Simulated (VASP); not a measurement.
Wanted: the native input for a VASP 6.6.1 run.

```yaml
Task: single point
Functional: r2SCAN
Potentials_or_basis: VASP PAW PBE potentials, release 64 (B, Si, W_sv)
Cutoff: 520 eV
k_mesh: 7 × 5 × 3, shifted
Occupations: fermi-dirac, width 0.1 eV
Spin: collinear spin, zero start
Starting_moments: "[0.0, 0.0, 0.0, 0.0, 0.0, 0.0, 0.0] μB"
Dipole_correction: no
Further_INCAR_settings: ALGO = Normal; EDIFF = 1e-06; NBANDS = 30
```

Crystal: Si2B4W (an interface model).

```xyz
7
Lattice="-2.7618 0.0032 -0.0209 -0.8379 3.7671 0.0099 -0.0552 -0.0298 -7.0910" Properties=species:S:1:pos:R:3 pbc="T T T"
B    -1.9441    0.2409   -6.6919
B    -0.6514    0.2021   -5.3375
B    -1.0334    2.0496   -6.2906
B    -2.3829    2.0433   -4.9114
Si   -2.1167    2.9093   -2.0517
Si   -1.0887    1.2314   -0.7977
W    -2.5271    0.7721   -3.5458
```

The cell was built by a generator and needn't be a form met in nature.

These files were run (other wordings do the same):

POSCAR

```
Si2B4W
1.0
   -2.7618370000      0.0031710000     -0.0208920000
   -0.8379180000      3.7670590000      0.0098600000
   -0.0551840000     -0.0297530000     -7.0909880000
B Si W
4 2 1
Direct
    0.6635950000      0.0708380000      0.9418650000
    0.2027950000      0.0594070000      0.7522040000
    0.1892750000      0.5509460000      0.8873370000
    0.6829320000      0.5472960000      0.6913710000
    0.5257630000      0.7741430000      0.2888610000
    0.2926000000      0.3275350000      0.1120870000
    0.8419050000      0.2081780000      0.4978530000
```

INCAR.step1

```
SYSTEM = Si2B4W
PREC = Accurate ; ENCUT = 520
ISMEAR = -1 ; SIGMA = 0.1
LREAL = .FALSE. ; LASPH = .TRUE.
NELM = 150 ; ISPIN = 2
MAGMOM = 0 0 0 0 0 0 0 ; LMAXMIX = 4
NBANDS = 30 ; GGA = PE
ALGO = Normal ; EDIFF = 1E-4
LWAVE = .TRUE. ; LCHARG = .FALSE.
```

INCAR.step2

```
SYSTEM = Si2B4W
PREC = Accurate ; ENCUT = 520
EDIFF = 1E-6 ; ISMEAR = -1
SIGMA = 0.1 ; LREAL = .FALSE.
LASPH = .TRUE. ; NELM = 150
ALGO = Normal ; ISIF = 2
LWAVE = .FALSE. ; LCHARG = .TRUE.
ISPIN = 2 ; MAGMOM = 0 0 0 0 0 0 0
LORBIT = 11 ; LMAXMIX = 4
METAGGA = R2SCAN ; LMIXTAU = .TRUE.
LELF = .TRUE. ; LVHAR = .TRUE.
NBANDS = 30 ; ISTART = 1
```

KPOINTS

```
Automatic mesh
0
Gamma
  7 5 3
  0 0.5 0
```

Potentials or basis: VASP PAW PBE potentials, release 64 (B, Si, W_sv).

Run with:

```console
$ cat potpaw_PBE.64/B/POTCAR potpaw_PBE.64/Si/POTCAR potpaw_PBE.64/W_sv/POTCAR > POTCAR
$ cp INCAR.step1 INCAR
$ mpirun -np 1 vasp_std > vasp.out
$ cp INCAR.step2 INCAR
$ mpirun -np 1 vasp_std > vasp.out
```

Results of the run:

```
Pressure                                              : 18.3 GPa
Largest force                                         : 7.251 eV/Å
Band gap on the k mesh                                : none (metal or under the smearing width)
Net moment                                            : 0.00 μB per cell
Valence electrons inside the program's atomic spheres : B 1.86, 1.76, 1.81, 1.84; Si 1.66, 1.81; W 12.40
```

Caveat: so large a pressure means that the cell lies far from this level's equilibrium, or that cutoff or potentials fall short; the potentials were made for another functional, which shifts forces and pressure.

Run time: 14 min on 1 thread of Intel(R) Xeon(R) Platinum 8375C CPU @ 2.90GHz (Ice Lake), on a shared host, peak memory 0.35 GiB.
